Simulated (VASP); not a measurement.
# Converging a slab model of Li(110), part 2 of 2

How far does the level below the vacuum of Li(110) depend on the numerical settings, and how far on the functional?

VASP 6.6.1, plane waves and PAW; the level of theory is named at each step.

So far, highest filled level below the vacuum (eV): step 2 (the base run) 3.27; step 11 (a lower cutoff, ENCUT 210) 3.27; step 12 (a lower cutoff, ENCUT 280) 3.27; step 13 (another smearing width, SIGMA 0.02) 3.28; step 14 (another smearing width, SIGMA 0.4) 3.27.

## 16. Another level, functional LDA, disp none

This step: LDA; plane waves and PAW (Li) (VASP 6.6.1).

Beside the numerical settings stands the choice of exchange and correlation.

Contents of INCAR:

```
SYSTEM = Li
PREC = Normal
ENCUT = 350
EDIFF = 1E-06
NELM = 120
ISMEAR = 1
SIGMA = 0.1
LREAL = .FALSE.
ALGO = Normal
GGA = CA
NBANDS = 10
LORBIT = 11
LWAVE = .FALSE.
LCHARG = .FALSE.
KPAR = 4
IDIPOL = 3
LDIPOL = .TRUE.
DIPOL = 0.5 0.5 0.5
LVHAR = .TRUE.
LVACPOTAV = .TRUE.
```

Contents of POSCAR:

```
Li
1.0
    2.4678026663     -1.7450000000      0.0000000000
    2.4678026663      1.7450000000      0.0000000000
    0.0000000000      0.0000000000     32.8068159980
Li
7
Direct
    0.0000000000      0.0000000000      0.2743332361
    0.5000000000      0.5000000000      0.3495554908
    0.0000000000      0.0000000000      0.4247777454
    0.5000000000      0.5000000000      0.5000000000
    0.0000000000      0.0000000000      0.5752222546
    0.5000000000      0.5000000000      0.6504445092
    0.0000000000      0.0000000000      0.7256667639
```

Contents of KPOINTS:

```
Automatic mesh
0
Gamma
9 9 1
0 0 0
```

PAW data sets: Li (PBE family, release 64).

The run is started by

```console
> mpirun -np 4 vasp_std
```

Run time: 4.8 s. Hardware: 4 MPI ranks of Intel Xeon 6975P-C (Granite Rapids), shared host; peak memory 0.63 GiB.

The PAW data sets were made with PBE, though LDA sets exist; this is a small mismatch.

This step gave:

```
electronic cycles                          : 22
free energy (TOTEN)                        : -13.55 eV
energy at zero smearing                    : -13.55 eV
Fermi energy                               : -1.390 eV
vacuum levels                              : 1.948, 1.948 eV
work functions of the upper and lower face : 3.338, 3.338 eV
highest filled level below the vacuum      : 3.338 eV
```

Force by atom:

```tsv
atom	x (eV/Å)	y (eV/Å)	z (eV/Å)	size
Li1	0.000	0.000	0.126	0.126
Li2	0.000	0.000	-0.058	0.058
Li3	0.000	0.000	-0.022	0.022
Li4	0.000	0.000	0.000	0.000
Li5	0.000	0.000	0.022	0.022
Li6	0.000	0.000	0.058	0.058
Li7	0.000	0.000	-0.126	0.126
```

Against the base run its depth below the vacuum changes by +0.07 eV.

## 17. Another level, functional PBE, disp none

This step: PBE; plane waves and PAW (Li) (VASP 6.6.1).

INCAR: that of step 16 with these lines changed.

```diff
@@ -9,3 +9,3 @@
 ALGO = Normal
-GGA = CA
+GGA = PE
 NBANDS = 10
```

POSCAR is that of step 16.

KPOINTS is that of step 16.

The run is started by

```console
> mpirun -np 4 vasp_std
```

Elapsed: 5.6 s, on 4 MPI ranks; peak memory 0.71 GiB.

Against the base run its depth below the vacuum changes by -0.02 eV.

## 18. Another level, functional RPBE, disp none

This step: RPBE; plane waves and PAW (Li) (VASP 6.6.1).

INCAR: that of step 17 with these lines changed.

```diff
@@ -9,3 +9,3 @@
 ALGO = Normal
-GGA = PE
+GGA = RP
 NBANDS = 10
```

POSCAR is that of step 17.

KPOINTS is that of step 17.

The run is started by

```console
> mpirun -np 4 vasp_std
```

Run time: 5.6 s. Hardware: 4 MPI ranks; peak memory 0.7 GiB; 20 s of CPU time.

Against the base run its depth below the vacuum changes by -0.07 eV.

## 19. Another level, functional optB88-vdW, disp nonlocal

This step: optB88-vdW; plane waves and PAW (Li) (VASP 6.6.1).

INCAR: that of step 18 with these lines changed.

```diff
@@ -9,3 +9,8 @@
 ALGO = Normal
-GGA = RP
+GGA = BO
+AGGAC = 0
+LUSE_VDW = .TRUE.
+PARAM1 = 0.1833333333
+PARAM2 = 0.22
+LASPH = .TRUE.
 NBANDS = 10
```

POSCAR is that of step 18.

KPOINTS is that of step 18.

The run is started by

```console
> mpirun -np 4 vasp_std
```

Run time: 35 s. Hardware: 4 MPI ranks; peak memory 1.5 GiB.

Against the base run its depth below the vacuum changes by +0.06 eV.

## 20. Another level, functional r2SCAN, disp none

This step: r2SCAN; plane waves and PAW (Li) (VASP 6.6.1).

INCAR: that of step 19 with these lines changed.

```diff
@@ -9,7 +9,3 @@
 ALGO = Normal
-GGA = BO
-AGGAC = 0
-LUSE_VDW = .TRUE.
-PARAM1 = 0.1833333333
-PARAM2 = 0.22
+METAGGA = R2SCAN
 LASPH = .TRUE.
```

POSCAR is that of step 19.

KPOINTS is that of step 19.

The run is started by

```console
> mpirun -np 4 vasp_std
```

The job ended after 17 s (4 MPI ranks; peak memory 0.73 GiB; 65 s of CPU time).

Against the base run its depth below the vacuum changes by -0.02 eV.

## 21. The series together

Times are for 4 MPI ranks of Intel Xeon 6975P-C (Granite Rapids), shared host. The series side by side:

```tsv
no.	functional	highest filled level below the vacuum (eV)	time	memory (GiB)
1	LDA	3.338	4.8 s	0.63
2	PBE	3.252	5.6 s	0.71
3	RPBE	3.205	5.6 s	0.7
4	optB88-vdW	3.329	35 s	1.5
5	r2SCAN	3.253	17 s	0.73
```

## 22. All runs together

This step: slab, study of settings, base PBEsol; plane waves and PAW (VASP 6.6.1).

No new run; the numbers come from the runs before.

Numbers from this step:

```
highest filled level below the vacuum : 3.272 eV
```

Energies of other functionals are not comparable and are left out. All runs:

```tsv
change from the base run	level below the vacuum (eV)	shift (eV)	energy change (meV/atom)	core seconds
base	3.272	0	0	22.4
mesh 3 x 3	3.202	-0.07	-68	6.4
mesh 6 x 6	3.377	0.105	12.9	16
mesh 12 x 12	3.225	-0.047	3.8	29.6
vacuum 5 A	-	-	-12.8	10.4
vacuum 8 A	-	-	0.5	13.6
vacuum 24 A	3.272	0	0	26.4
cutoff 210 eV	3.271	-0.001	0.9	12
cutoff 280 eV	3.272	0	0	15.2
smearing 0.02 eV	3.279	0.007	0.1	22.4
smearing 0.4 eV	3.267	-0.005	-0.8	22.4
LDA	3.338	0.066	-	19.2
PBE	3.252	-0.019	-	22.4
RPBE	3.205	-0.066	-	22.4
optB88-vdW	3.329	0.057	-	140
r2SCAN	3.253	-0.018	-	66.4
```

## 23. Outcome

| Property | Result |
| --- | --- |
| highest filled level below the vacuum | 3.27 eV |

The base run puts the highest filled level 3.27 eV below the vacuum at the upper face. Among the meshes tried the largest shift is 0.10 eV (mesh 6 x 6, at 0.71 times the cost). The vacuum widths shift it by about 0.01 eV or less. The lower cutoffs shift it by about 0.01 eV or less. The smearing widths shift it by about 0.01 eV or less. With vacuum 5 A and vacuum 8 A no flat vacuum forms, so no level is given there, and the line on vacuum widths holds for the others alone. The densest mesh still moves the level by -0.05 eV, so the base mesh is converged no better than that. The functionals span 0.13 eV, from RPBE to LDA. The program warns that it found no field-free region at its default tolerance, also in runs whose level could not be checked against a flat part of the potential; that adds doubt to those levels. The thickness of the slab was not varied, and the small cell can't reconstruct. Costs come from a shared host, and the base run also writes a finer density of states, so small ratios mean little. All runs hold the atoms as cut and share one family of PAW data sets, so relaxation and each functional's own lattice are left out. LASPH is on in the runs with optB88-vdW and r2SCAN and off in those with LDA, PBE, PBEsol and RPBE, so these rows differ in more than the functional.

[Lines on the potential files, build, host, timing and source positions are cut from VASP's logs without a mark.]

[Logs are printed without paths, hosts, clocks, repeated set-up lines and the standing remarks that a program may print on its own settings, such as how far it seeks lower states.]

[Hosts, paths, dates, database ids (printed as entryN), source tags and the programs' standing remarks are cut or masked in the printed files.]

[Runs that stopped without an error message from VASP are left out.]

[In band tables of VASP the shares of atoms and orbitals are scaled to a sum of 1 inside the atoms' spheres.]
